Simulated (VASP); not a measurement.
# RbLuS2 (R-3m) in VASP: single point with LDA

Aim: the single point of RbLuS2 with LDA.

Everything below comes from runs of VASP 6.6.1. Logs are shortened: lines on timing, memory, paths and dates and some standing lists are left out, and cuts for length are marked.

## Step 1: The cell of the first run

Symmetry: R-3m, No. 166, trigonal system. Conventional cell: a = 4.036 Å, b = 4.036 Å, c = 22.907 Å, α = 90.00°, β = 90.00°, γ = 120.00°. Within 3.7 Å of S (site symmetry 3m) lie 3 Lu at 2.72 Å and 3 Rb at 3.35 Å and 3 S at 3.65 Å. Within 3.6 Å of Lu (site symmetry -3m) lie 6 S at 2.72 Å. Rb (site symmetry -3m) has 6 S at 3.35 Å and 6 Rb at 4.04 Å and 6 Lu at 4.47 Å within 4.5 Å.

## Step 2: Single point, LDA, non-collinear spin, zero start, spin-orbit coupling

Input file INCAR:

```
  PREC = Accurate
  ENCUT = 520
  EDIFF = 1E-6
  ISMEAR = -1
  SIGMA = 0.1
  LREAL = False
  LASPH = True
  NELM = 150
  ALGO = Normal
  ISIF = 2
  LWAVE = False
  LCHARG = False
  MAGMOM = 0 0 0 0 0 0 0 0 0 0 0 0
  LORBIT = 11
  LSORBIT = True
  GGA_COMPAT = False
  LORBMOM = True
  GGA = CA
  NBANDS = 60
```

Input file KPOINTS:

```
Automatic mesh
0
Gamma
  6 6 6
```

Input file POSCAR:

```
RbLuS2
1.0
    4.0361911890     -0.0000002887     -0.0000000881
   -2.0180953445      3.4954442486     -0.0000007189
    0.0000000000     -2.3302944028      7.6356075086
S Lu Rb
2 1 1
Direct
    0.2279830428      0.4559660857      0.6839491285
    0.7720169572      0.5440339143      0.3160508715
    0.5000000000      0.0000000000      0.5000000000
    0.0000000000      0.0000000000      0.0000000000
```

Potentials or basis: VASP PAW PBE potentials, release 64 (S, Lu, Rb_sv).

Run with:

```
$ cat potpaw_PBE.64/S/POTCAR potpaw_PBE.64/Lu/POTCAR potpaw_PBE.64/Rb_sv/POTCAR > POTCAR
$ mpirun -np 1 vasp_ncl > vasp.out
```

OUTCAR:

```text
PREC = Accurate
   ENCUT = 520
   EDIFF = 1E-6
   ISMEAR = -1
   LREAL = False
   LASPH = True
   NELM = 150
   ISIF = 2
   LORBIT = 11
   LSORBIT = True
   GGA = CA

 ion  position               nearest neighbor table
   1  0.228  0.456  0.684-   3 2.72   3 2.72   3 2.72   4 3.35   4 3.35   4 3.35
   2  0.772  0.544  0.316-   3 2.72   3 2.72   3 2.72   4 3.35   4 3.35   4 3.35
   3  0.500  0.000  0.500-   1 2.72   2 2.72   1 2.72   2 2.72   1 2.72   2 2.72   4 4.47   4 4.47
                             4 4.47   4 4.47   4 4.47   4 4.47
   4  0.000  0.000  0.000-   2 3.35   1 3.35   2 3.35   1 3.35   2 3.35   1 3.35   3 4.47   3 4.47
                             3 4.47   3 4.47   3 4.47   3 4.47

  LATTYP: Found a trigonal (rhomboedric) cell.
 ALAT       =     7.9832809063
 COS(alpha) =     0.8721941767

  Lattice vectors:

 A1 = (   0.0000000000,  -2.3302944028,   7.6356075086)
 A2 = (   2.0180958445,   1.1651495571,   7.6356067016)
 A3 = (  -2.0180953445,   1.1651498458,   7.6356067897)

Analysis of symmetry for initial positions (statically):
=====================================================================
 Subroutine PRICEL returns:
 Original cell was already a primitive cell.

 Routine SETGRP: Setting up the symmetry group for a
 trigonal (rhombohedral) supercell.

 Subroutine GETGRP returns: Found 12 space group operations
 (whereof 12 operations were pure point group operations)
 out of a pool of 12 trial point group operations.

The static configuration has the point symmetry D_3d.

Analysis of symmetry for dynamics (positions and initial velocities):
=====================================================================
 Subroutine PRICEL returns:
 Original cell was already a primitive cell.

 Routine SETGRP: Setting up the symmetry group for a
 trigonal (rhombohedral) supercell.

 Subroutine GETGRP returns: Found 12 space group operations
 (whereof 12 operations were pure point group operations)
 out of a pool of 12 trial point group operations.

The dynamic configuration has the point symmetry D_3d.

Analysis of structural, dynamic, and magnetic symmetry:
=====================================================================
 Subroutine PRICEL returns:
 Original cell was already a primitive cell.

 Routine SETGRP: Setting up the symmetry group for a
 trigonal (rhombohedral) supercell.

 Subroutine GETGRP returns: Found 12 space group operations
 (whereof 12 operations were pure point group operations)
 out of a pool of 12 trial point group operations.

The overall configuration has the point symmetry D_3d.

 Subroutine INISYM returns: Found 12 space group operations
 (whereof 12 operations are pure point group operations),
 and found     1 'primitive' translations

----------------------------------------------------------------------------------------

                                     Primitive cell

  volume of cell :     107.7253

  direct lattice vectors                    reciprocal lattice vectors
     4.036191189 -0.000000289 -0.000000088     0.247758344  0.143043332  0.043655083
    -2.018095344  3.495444249 -0.000000719     0.000000022  0.286086699  0.087310176
     0.000000000 -2.330294403  7.635607509     0.000000003  0.000000029  0.130965357

  length of vectors
     4.036191189  4.036191189  7.983280906     0.289398269  0.299113133  0.130965357

  position of ions in fractional coordinates (direct lattice)
     0.227983043  0.455966086  0.683949128
     0.772016957  0.544033914  0.316050872
     0.500000000  0.000000000  0.500000000
     0.000000000  0.000000000  0.000000000

  ion indices of the primitive-cell ions
   primitive index   ion index
                 1           1
                 2           2
                 3           3
                 4           4

----------------------------------------------------------------------------------------
[... 125 lines left out ...]
 fundamental gap:      2.1026108867
 Fermi energy:         2.5049723671

 k-point     1 :       0.0000    0.0000    0.0000
  band No.  band energies     occupation
      1     -53.4295      1.00000
      2     -53.4295      1.00000
      3     -28.4893      1.00000
      4     -28.4893      1.00000
      5     -24.6005      1.00000
      6     -24.6005      1.00000
[... 1453 lines left out ...]
     57       7.7698      0.00000
     58       7.7701      0.00000

 [... further k-points ...]

 [bands above 58 left out]

------------------------ aborting loop because EDIFF is reached ----------------------------------------

  FORCE on cell =-STRESS in cart. coord.  units (eV):
  Direction    XX          YY          ZZ          XY          YZ          ZX
  --------------------------------------------------------------------------------------
  -------------------------------------------------------------------------------------
  Total       -2.9830420     -2.9830420     -2.4205186      0.0000000      0.0000001      0.0000000
  in kB      -44.3662065    -44.3662065    -35.9999043      0.0000000      0.0000018      0.0000002
  external PRESSURE =     -41.5774391 kB  Pullay stress =       0.0000000 kB

 VOLUME and BASIS-vectors are now :
 -----------------------------------------------------------------------------
  energy-cutoff  :      520.00
  volume of cell :      107.73
      direct lattice vectors                 reciprocal lattice vectors
     4.036191189 -0.000000289 -0.000000088     0.247758344  0.143043332  0.043655083
    -2.018095344  3.495444249 -0.000000719     0.000000022  0.286086699  0.087310176
     0.000000000 -2.330294403  7.635607509     0.000000003  0.000000029  0.130965357

 POSITION                                       TOTAL-FORCE (eV/Angst)
 -----------------------------------------------------------------------------------
      0.00000      0.00000      5.22237         0.000000      0.000000      0.045703
      2.01810      1.16515      2.41324        -0.000000     -0.000000     -0.045703
      2.01810     -1.16515      3.81780        -0.000000     -0.000000      0.000000
      0.00000      0.00000      0.00000         0.000000      0.000000      0.000000
 -----------------------------------------------------------------------------------
    total drift:                               -0.000000     -0.000000      0.000000

  FREE ENERGIE OF THE ION-ELECTRON SYSTEM (eV)
  ---------------------------------------------------
  free  energy   TOTEN  =       -23.8454569714 eV

  energy  without entropy=      -23.8454523209  energy(sigma->0) =      -23.84545465

 orbital moment (x)

 # of ion     p       d       f       tot
 ------------------------------------------------
  1        -0.000   0.000   0.000  -0.000
  2        -0.000   0.000   0.000  -0.000
  3         0.000  -0.000   0.000   0.000
  4        -0.000   0.000   0.000   0.000
 ------------------------------------------------
           -0.000  -0.000   0.000   0.000

 orbital moment (y)

 # of ion     p       d       f       tot
 ------------------------------------------------
  1        -0.000   0.000   0.000  -0.000
  2        -0.000   0.000   0.000  -0.000
  3         0.000  -0.000  -0.000  -0.000
  4         0.000  -0.000   0.000  -0.000
 ------------------------------------------------
           -0.000  -0.000  -0.000  -0.000

 orbital moment (z)

 # of ion     p       d       f       tot
 ------------------------------------------------
  1         0.000   0.000   0.000   0.000
  2         0.000   0.000   0.000   0.000
  3         0.000  -0.000   0.000  -0.000
  4         0.000   0.000   0.000   0.000
 ------------------------------------------------
            0.000  -0.000   0.000  -0.000

 Spin-Orbit-Coupling matrix elements

 Ion:    1  E_soc:     -0.0025448
 l=   1
     0.0000000    -0.0004225    -0.0004275
    -0.0004225     0.0000000    -0.0004225
    -0.0004275    -0.0004225     0.0000000
 l=   2
     0.0000000     0.0000000     0.0000000     0.0000000     0.0000000
     0.0000000     0.0000000     0.0000000     0.0000000     0.0000000
     0.0000000     0.0000000     0.0000000     0.0000000     0.0000000
     0.0000000     0.0000000     0.0000000     0.0000000     0.0000000
     0.0000000     0.0000000     0.0000000     0.0000000     0.0000000
 l=   3
     0.0000000     0.0000000     0.0000000     0.0000000     0.0000000     0.0000000     0.0000000
     0.0000000     0.0000000     0.0000000     0.0000000     0.0000000     0.0000000     0.0000000
     0.0000000     0.0000000     0.0000000     0.0000000     0.0000000     0.0000000     0.0000000
     0.0000000     0.0000000     0.0000000     0.0000000     0.0000000     0.0000000     0.0000000
[... 49 lines left out ...]
 l=   2
     0.0000000    -0.0000009     0.0000000    -0.0000009    -0.0000015
    -0.0000009     0.0000000    -0.0000019    -0.0000008    -0.0000009
     0.0000000    -0.0000019     0.0000000    -0.0000019     0.0000000
    -0.0000009    -0.0000008    -0.0000019     0.0000000    -0.0000009
    -0.0000015    -0.0000009     0.0000000    -0.0000009     0.0000000
 l=   3
     0.0000000     0.0000000     0.0000000     0.0000000     0.0000000     0.0000000     0.0000000
     0.0000000     0.0000000     0.0000000     0.0000000     0.0000000     0.0000000     0.0000000
     0.0000000     0.0000000     0.0000000     0.0000000     0.0000000     0.0000000     0.0000000
     0.0000000     0.0000000     0.0000000     0.0000000     0.0000000     0.0000000     0.0000000
     0.0000000     0.0000000     0.0000000     0.0000000     0.0000000     0.0000000     0.0000000
     0.0000000     0.0000000     0.0000000     0.0000000     0.0000000     0.0000000     0.0000000
     0.0000000     0.0000000     0.0000000     0.0000000     0.0000000     0.0000000     0.0000000

 total charge

# of ion       s       p       d       f       tot
--------------------------------------------------
    1        1.310   2.416   0.000   0.000   3.725
    2        1.310   2.416   0.000   0.000   3.725
    3        2.226   6.097   0.770  14.026  23.119
    4        1.939   5.351   0.034   0.000   7.324
--------------------------------------------------
tot          6.785  16.279   0.804  14.026  37.894

 magnetization (x)

# of ion       s       p       d       f       tot
--------------------------------------------------
    1        0.000   0.000   0.000   0.000   0.000
    2        0.000   0.000   0.000   0.000   0.000
    3       -0.000   0.000  -0.000   0.000  -0.000
    4        0.000  -0.000   0.000   0.000  -0.000
--------------------------------------------------
tot         -0.000  -0.000  -0.000   0.000  -0.000

 magnetization (y)

# of ion       s       p       d       f       tot
--------------------------------------------------
    1        0.000  -0.000   0.000   0.000  -0.000
    2        0.000  -0.000   0.000   0.000  -0.000
    3        0.000  -0.000   0.000   0.000   0.000
    4       -0.000  -0.000  -0.000   0.000  -0.000
--------------------------------------------------
tot          0.000  -0.000  -0.000   0.000  -0.000

 magnetization (z)

# of ion       s       p       d       f       tot
--------------------------------------------------
    1       -0.000   0.000   0.000   0.000  -0.000
    2       -0.000   0.000   0.000   0.000  -0.000
    3        0.000   0.000   0.000  -0.000   0.000
    4       -0.000  -0.000   0.000   0.000  -0.000
--------------------------------------------------
tot         -0.000  -0.000   0.000  -0.000  -0.000
```

Wall time 6.6 min (1 thread of AMD EPYC 9R14 (Zen 4), shared host); peak memory 0.48 GiB.

What came out:

- Free energy: -23.8455 eV
- Pressure: -4.2 GPa
- Largest force: 0.046 eV/Å
- Net moment: 0.00 μB per cell
- Valence electrons inside the program's atomic spheres: S 3.73; Lu 23.12; Rb 7.32

Forces in eV/Å, atoms in the order of the input:
```
S    0.000  0.000  0.046
S    0.000  0.000 -0.046
Lu   0.000  0.000  0.000
Rb   0.000  0.000  0.000
```

Moments on the atoms (μB; x, y, z):
```
S   0.00 0.00 0.00
S   0.00 0.00 0.00
Lu  0.00 0.00 0.00
Rb  0.00 0.00 0.00
```

Caveat: the cell stands under tension; the PAW data sets were made with another functional, which shifts forces and pressure a little.
